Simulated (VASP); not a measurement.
A 63-atom supercell of SiC (zinc blende) holds Ge on the Si site with a neighbouring C vacancy in charge state -1. It is relaxed twice, with the total moment held at 1 and at 3 μB. All values below come from PBE GGA, VASP's PBE PAW potentials (set 64) (plane waves; VASP 6.6.1). Numerical set-up: PREC = Normal, LREAL = Auto, ISYM = 0, NELECT = 253.0, EDIFF = 1E-5, 400 eV cut-off, 1×1×1 Γ-centred mesh, Gaussian smearing of 0.050 eV, potentials Si C Ge.

The cell is charged, with a uniform compensating background. The supercell is sampled at Γ alone, which is coarse: total energies, pressure and levels can be off, energies of defects by several tenths of an eV.

Task: Which spin state lies lower, and by how much?

Result: The state with 3 μB lies lower, by 0.04 eV. That is within the error of the method.

The cell is a supercell with a defect, built from SiC (zinc blende).
